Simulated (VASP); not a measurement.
# The low-index faces of Fe, part 3 of 6

Which face of Fe is cheapest, and which holds its electrons hardest?

VASP 6.6.1, plane waves and PAW; the level of theory is named at each step.

Still holding for the runs below: The magnetic state follows from one typed start and may not be the lowest.

So far. Step 3 (The bulk reference, job self-consistent run, k-mesh …): The run ends at a pressure of -1.02 GPa. Step 4 (Relaxing the slab, 7 atoms, face Fe(110)): The run ended after 3 ionic steps, 0.001 eV below its first step, once the forces on the free atoms met EDIFFG = -0.03.

## (5) Potential and states of the slab, 7 atoms, face Fe(110)

Level of this step: PBEsol, spin-polarised from a ferromagnetic start; plane waves and PAW (Fe) (VASP).

A static run writes the electrostatic potential without exchange and correlation (LVHAR), which is flat in the vacuum and gives the level to count from. The dipole correction cancels the field that unlike faces would set up across the vacuum.

File INCAR:

```
SYSTEM = Fe
PREC = Normal
ENCUT = 320
EDIFF = 1E-06
NELM = 120
ISMEAR = 1
SIGMA = 0.15
LREAL = .FALSE.
ALGO = Fast
GGA = PS
NBANDS = 51
ISPIN = 2
MAGMOM = 3 3 3 3 3 3 3
LASPH = .TRUE.
LMAXMIX = 4
LORBIT = 11
LWAVE = .FALSE.
LCHARG = .TRUE.
KPAR = 4
IDIPOL = 3
LDIPOL = .TRUE.
DIPOL = 0.5 0.5 0.5
LVHAR = .TRUE.
LVACPOTAV = .TRUE.
NEDOS = 1500
```

File POSCAR:

```
Fe
1.0
    2.7893862228      0.0000000000      0.0000000000
    1.3946931114      1.9723939135      0.0000000000
    0.0000000000      0.0000000000     26.8343634809
Fe
7
Direct
    0.0000000000      0.0000000000      0.2796562758
    0.5000000000      0.0000000000      0.3527974887
    0.0000000000      0.0000000000      0.4266809176
    0.5000000000      0.0000000000      0.5000000000
    0.0000000000      0.0000000000      0.5733190824
    0.5000000000      0.0000000000      0.6472025113
    0.0000000000      0.0000000000      0.7203437242
```

File KPOINTS:

```
Automatic mesh
0
Gamma
15 15 1
0 0 0
```

PAW data sets: Fe (PBE family, release 64).

The run is started by

```sh
$ mpirun -np 4 vasp_std
```

What it wrote:

```text
[... set-up lines as in an earlier step ...]
 entering main loop
       N       E                     dE             d eps       ncg     rms          rms(c)
DAV:   1     0.388050624323E+03    0.38805E+03   -0.17833E+04 13136   0.867E+02
DAV:   2    -0.384873444858E+02   -0.42654E+03   -0.38870E+03 13094   0.254E+02
DAV:   3    -0.672044327580E+02   -0.28717E+02   -0.26378E+02 14082   0.923E+01
DAV:   4    -0.677118947328E+02   -0.50746E+00   -0.50611E+00 14716   0.144E+01
DAV:   5    -0.677174414556E+02   -0.55467E-02   -0.55462E-02 15069   0.130E+00    0.321E+01
RMM:   6    -0.941055628954E+02   -0.26388E+02   -0.57196E+01 14869   0.553E+01    0.658E+01
RMM:   7    -0.813668772900E+02    0.12739E+02   -0.12185E+01 15046   0.214E+01    0.621E+01
RMM:   8    -0.550215814961E+02    0.26345E+02   -0.74568E+00 14551   0.189E+01    0.248E+01
RMM:   9    -0.661987279475E+02   -0.11177E+02   -0.75351E+00 14973   0.189E+01    0.472E+01
RMM:  10    -0.566227618285E+02    0.95760E+01   -0.53454E+00 14473   0.175E+01    0.179E+01
RMM:  11    -0.589306415665E+02   -0.23079E+01   -0.15952E+00 14516   0.835E+00    0.204E+01
RMM:  12    -0.576160046379E+02    0.13146E+01   -0.11889E+00 15004   0.807E+00    0.968E+00
RMM:  13    -0.581138854483E+02   -0.49788E+00   -0.57537E-01 14646   0.397E+00    0.668E+00
RMM:  14    -0.585581753504E+02   -0.44429E+00   -0.57350E-01 14635   0.369E+00    0.415E+00
RMM:  15    -0.589423808436E+02   -0.38421E+00   -0.23915E-01 14702   0.192E+00    0.319E+00
RMM:  16    -0.592530892782E+02   -0.31071E+00   -0.97291E-02 15361   0.103E+00    0.300E+00
RMM:  17    -0.595220622136E+02   -0.26897E+00   -0.98169E-02 16234   0.938E-01    0.281E+00
RMM:  18    -0.595521167123E+02   -0.30054E-01   -0.87634E-03 15170   0.406E-01    0.256E+00
RMM:  19    -0.596724916792E+02   -0.12037E+00   -0.52828E-02 17013   0.696E-01    0.204E+00
RMM:  20    -0.597811748992E+02   -0.10868E+00   -0.69430E-02 17389   0.714E-01    0.176E+00
RMM:  21    -0.598306118727E+02   -0.49437E-01   -0.85019E-02 17934   0.794E-01    0.115E+00
RMM:  22    -0.599530160109E+02   -0.12240E+00   -0.67817E-02 17436   0.601E-01    0.873E-01
RMM:  23    -0.600099557430E+02   -0.56940E-01   -0.13147E-02 16278   0.327E-01    0.668E-01
RMM:  24    -0.600896982773E+02   -0.79743E-01   -0.18235E-02 16729   0.295E-01    0.564E-01
RMM:  25    -0.602100216984E+02   -0.12032E+00   -0.43050E-02 18460   0.479E-01    0.341E-01
RMM:  26    -0.602989160484E+02   -0.88894E-01   -0.22372E-02 17307   0.331E-01    0.288E-01
RMM:  27    -0.603423386119E+02   -0.43423E-01   -0.60851E-03 16334   0.209E-01    0.243E-01
RMM:  28    -0.603790442877E+02   -0.36706E-01   -0.19404E-03 15800   0.177E-01    0.179E-01
RMM:  29    -0.604120042284E+02   -0.32960E-01   -0.15731E-03 16182   0.125E-01    0.214E-01
RMM:  30    -0.604760283052E+02   -0.64024E-01   -0.28063E-03 16737   0.143E-01    0.155E-01
RMM:  31    -0.605030635957E+02   -0.27035E-01   -0.67745E-04 16076   0.948E-02    0.137E-01
RMM:  32    -0.605096084805E+02   -0.65449E-02   -0.28124E-04 15762   0.564E-02    0.947E-02
RMM:  33    -0.605108700526E+02   -0.12616E-02   -0.54766E-05 15484   0.321E-02    0.561E-02
RMM:  34    -0.605123795633E+02   -0.15095E-02   -0.25144E-05 15503   0.186E-02    0.371E-02
RMM:  35    -0.605138563299E+02   -0.14768E-02   -0.17955E-05 15064   0.154E-02    0.224E-02
RMM:  36    -0.605145029643E+02   -0.64663E-03   -0.83011E-06 14754   0.128E-02    0.966E-03
RMM:  37    -0.605147204894E+02   -0.21753E-03   -0.32722E-06 13049   0.826E-03    0.108E-02
RMM:  38    -0.605148070512E+02   -0.86562E-04   -0.97051E-07 10959   0.637E-03    0.755E-03
RMM:  39    -0.605148180978E+02   -0.11047E-04   -0.40243E-07 10345   0.318E-03    0.546E-03
RMM:  40    -0.605148206830E+02   -0.25852E-05   -0.21899E-07 10018   0.240E-03    0.316E-03
WARNING in EDDRMM: call to ZHEGV failed, returncode =   8  4     49
RMM:  41    -0.605148213357E+02   -0.65266E-06   -0.63816E-08  9496   0.144E-03
 -----------------------------------------------------------------------------
|                                                                             |
|           W    W    AA    RRRRR   N    N  II  N    N   GGGG   !!!           |
|           W    W   A  A   R    R  NN   N  II  NN   N  G    G  !!!           |
|           W    W  A    A  R    R  N N  N  II  N N  N  G       !!!           |
|           W WW W  AAAAAA  RRRRR   N  N N  II  N  N N  G  GGG   !            |
|           WW  WW  A    A  R   R   N   NN  II  N   NN  G    G                |
|           W    W  A    A  R    R  N    N  II  N    N   GGGG   !!!           |
|                                                                             |
|     Did not find any points to average over, which means that no vacuum     |
|     field-free region was found. Please increase the size of  your cell     |
|     in the dimension of the dipole correction to obtain accurate            |
|     workfunction values.                                                    |
|                                                                             |
 -----------------------------------------------------------------------------

   1 F= -.60514821E+02 E0= -.60514510E+02  d E =-.935114E-03  mag=    15.6474
```

Run time: 97 s. Hardware: 4 MPI ranks of Intel Xeon 6975P-C (Granite Rapids), shared host; peak memory 1.5 GiB.

From OUTCAR (step 5):

```text
   NELECT =      56.0000    total number of electrons

 dipolmoment           0.000000      0.000000      0.000000 electrons x Angstroem

 E-fermi :   0.8963

 spin component 1
 k-point     1 :       0.0000    0.0000    0.0000
  band No.  band energies     occupation
    ...
     37       0.0215      1.00000
     38       0.0325      1.00000
     39       0.3903      1.00001
     40       0.7003      1.03452
     41       0.8865      0.55566
     42       1.2056     -0.00651
     43       1.2447     -0.00246
     44       5.5109      0.00000
     45       5.8054      0.00000
     46       6.8521      0.00000
    ...

 k-point     2 :       0.0667    0.0000    0.0000
  band No.  band energies     occupation
    ...
     36      -0.0437      1.00000
     37       0.0437      1.00000
     38       0.0874      1.00000
     39       0.4915      1.00046
     40       0.5429      1.00215
     41       0.9063      0.44384
     42       1.5203     -0.00000
     43       2.1127     -0.00000
     44       5.6398      0.00000
     45       5.9383      0.00000
    ...

  Total       -2.1862308     -1.2807599     -0.5130318      0.0000000      0.0000000      0.0000000
  in kB      -23.7253692    -13.8990372     -5.5675128      0.0000000      0.0000000      0.0000000
  external PRESSURE =     -14.3973064 kB  Pullay stress =       0.0000000 kB

 POSITION                                       TOTAL-FORCE (eV/Angst)
 -----------------------------------------------------------------------------------
      0.00000      0.00000      7.50440        -0.000000      0.000000      0.027119
      1.39469      0.00000      9.46710        -0.000000      0.000000      0.016392
      0.00000      0.00000     11.44971        -0.000000      0.000000      0.000578
      1.39469      0.00000     13.41718         0.000000      0.000000     -0.000000
      0.00000      0.00000     15.38465        -0.000000      0.000000     -0.000578
      1.39469      0.00000     17.36727        -0.000000      0.000000     -0.016392
      0.00000      0.00000     19.32997        -0.000000      0.000000     -0.027119
 -----------------------------------------------------------------------------------
    total drift:                               -0.000000     -0.000000      0.000000

  FREE ENERGIE OF THE ION-ELECTRON SYSTEM (eV)
  ---------------------------------------------------
  free  energy   TOTEN  =       -60.5148213357 eV

  energy  without entropy=      -60.5138862213  energy(sigma->0) =      -60.51450963

 vacuum level on the upper side and lower side of the slab         5.799         5.799

 magnetization (x)
# of ion       s       p       d       tot
------------------------------------------
    1       -0.005  -0.013   2.445   2.427
    2       -0.015  -0.049   2.235   2.172
    3       -0.012  -0.049   2.145   2.083
    4       -0.013  -0.052   2.139   2.075
    5       -0.012  -0.049   2.145   2.083
    6       -0.015  -0.049   2.235   2.172
    7       -0.005  -0.013   2.445   2.427
--------------------------------------------------
tot         -0.076  -0.275  15.789  15.437

[... 7 parts as in an earlier step ...]

[... 15 further parts left out ...]
```

Numbers from this step:

```
electronic cycles                          : 41
Fermi energy                               : 0.8963 eV
dipole moment                              : 0, 0, 0 e·Å
vacuum levels                              : 5.825, 5.825 eV
work functions of the upper and lower face : 4.929, 4.929 eV
```

The planar average of the electrostatic potential oscillates, so the rows of the table below give means over windows of 2.01 Å about each position, cut where the curve ends. Its maxima inside the range that stand out by 2 % of the span (Å: eV): 8.5: -1.46, 10.5: -1.35, 12.4: -1.39, 14.4: -1.39, 16.3: -1.35, 18.3: -1.46. Its minima: 7.5: -10.4, 9.5: -10.5, 11.4: -10.5, 13.4: -10.5, 15.4: -10.5, 17.3: -10.5, 19.3: -10.4.

Zero at the Fermi level. The planar average of the electrostatic potential by height; means over each step:

| height (Å) | planar average of the electrostatic potential (eV) |
| --- | --- |
| 1.00 | 4.93 |
| 3.01 | 4.93 |
| 5.02 | 4.68 |
| 7.03 | -4.59 |
| 9.04 | -6.24 |
| 11.05 | -6.14 |
| 13.06 | -6.18 |
| 15.07 | -6.17 |
| 17.08 | -6.13 |
| 19.09 | -6.12 |
| 21.10 | 3.49 |
| 23.11 | 4.92 |
| 25.12 | 4.93 |

Density of states in the PAW spheres, an atom over height of the layer and energy from the Fermi level.

Values in states/eV, 22 rows by 7 columns, each cell a mean:
```
0.82 0.58 0.63 0.65 0.63 0.58 0.82
1.02 0.87 0.97 0.92 0.97 0.87 1.02
1.67 1.31 1.13 0.98 1.13 1.31 1.67
2.44 2.39 2.36 2.45 2.36 2.39 2.44
2.64 2.71 2.79 2.81 2.79 2.71 2.64
2.04 1.92 1.80 1.78 1.80 1.92 2.04
1.33 1.12 1.38 1.33 1.38 1.12 1.33
1.44 0.96 0.97 1.02 0.97 0.96 1.44
1.51 1.48 1.61 1.66 1.61 1.48 1.51
1.29 1.48 1.44 1.46 1.44 1.48 1.29
1.05 1.46 1.47 1.41 1.47 1.46 1.05
0.59 0.74 0.75 0.77 0.75 0.74 0.59
0.69 0.92 0.76 0.83 0.76 0.92 0.69
0.41 0.75 0.71 0.72 0.71 0.75 0.41
0.26 0.46 0.52 0.52 0.52 0.46 0.26
0.14 0.18 0.20 0.20 0.20 0.18 0.14
0.10 0.14 0.15 0.14 0.15 0.14 0.10
0.07 0.11 0.10 0.11 0.10 0.11 0.07
0.06 0.10 0.09 0.10 0.09 0.10 0.06
0.05 0.08 0.07 0.08 0.07 0.08 0.05
0.03 0.07 0.07 0.06 0.07 0.07 0.03
0.02 0.05 0.05 0.04 0.05 0.05 0.02
```
Columns: height of the layer (Å) from 7.5 to 19.3; rows upwards: energy from the Fermi level (eV) from -7.9 to 0.5.

Spin density in the ca plane at fractional y = 0.000, with atoms of Fe within 0.2 Å of it.

Ten even steps from '0' (0.0 e/Å³) to '9' (3.4 e/Å³), each cell a mean:
```
00000001563000000016620000000376100000000000
00011000120000100002200001000022000000000000
00144100000002430000000025200000000000000000
00387200000004961000000159510000000000000000
00266100000003641000000047400000000000000000
00022000010001210001100012100010000000000000
00000000342000000014410000000254100000000000
10000001684000000028830000000498200000000000
```
Columns run along c (16.0 Å, from fractional 0.31 to 0.91 of the cell), rows up along a (2.8 Å). Atoms in or near the plane, at fractional coordinates: Fe at (0.35, 0.50), Fe at (0.43, 0.00), Fe at (0.50, 0.50), Fe at (0.57, 0.00), Fe at (0.65, 0.50), Fe at (0.72, 0.00).

Valence density in the ca plane at fractional y = 0.000, with atoms of Fe within 0.2 Å of it. It is the smooth field of the valence electrons, not physical close to the nuclei.

Ten even steps from '0' (0.0 e/Å³) to '9' (7.6 e/Å³), each cell a mean:
```
10000001573000000026620000000376100000000000
00011000121000100002210001000121000000000000
00244100000002531000000035300000000000000000
00498200000015972000000169510000000000000000
00366200000004751000000147410000000000000000
00122000110001210001100012100011000000000000
00000001342000000014410000000244100000000000
10000002794100000038830000000498200000000000
```
Columns run along c (16.0 Å, from fractional 0.31 to 0.91 of the cell), rows up along a (2.8 Å). Atoms in or near the plane, at fractional coordinates: Fe at (0.35, 0.50), Fe at (0.43, 0.00), Fe at (0.50, 0.50), Fe at (0.57, 0.00), Fe at (0.65, 0.50), Fe at (0.72, 0.00).

The map of layer states is cut here 0.5 eV above the Fermi level, so it leaves out the states above that.

The vacuum level lies 4.93 eV above the Fermi level at the upper face; both faces agree, as the slab has next to no dipole.

The program found no field-free point at its default tolerance, and its printed vacuum level lies off the flat part of the planar average, by -0.03 eV at the upper face; the levels here are read from the flat part.

On this mesh the fine structure of the density of states is sampling noise, and high empty states may be cut by the number of bands.

(Continued in part 4 of 6.)

[Lines on the potential files, build, host, timing and source positions are cut from VASP's logs without a mark.]

[Logs are printed without paths, hosts, clocks, repeated set-up lines and the standing remarks that a program may print on its own settings, such as how far it seeks lower states.]

[Hosts, paths, dates, database ids (printed as entryN), source tags and the programs' standing remarks are cut or masked in the printed files.]

[Runs that stopped without an error message from VASP are left out.]

[In band tables of VASP the shares of atoms and orbitals are scaled to a sum of 1 inside the atoms' spheres.]
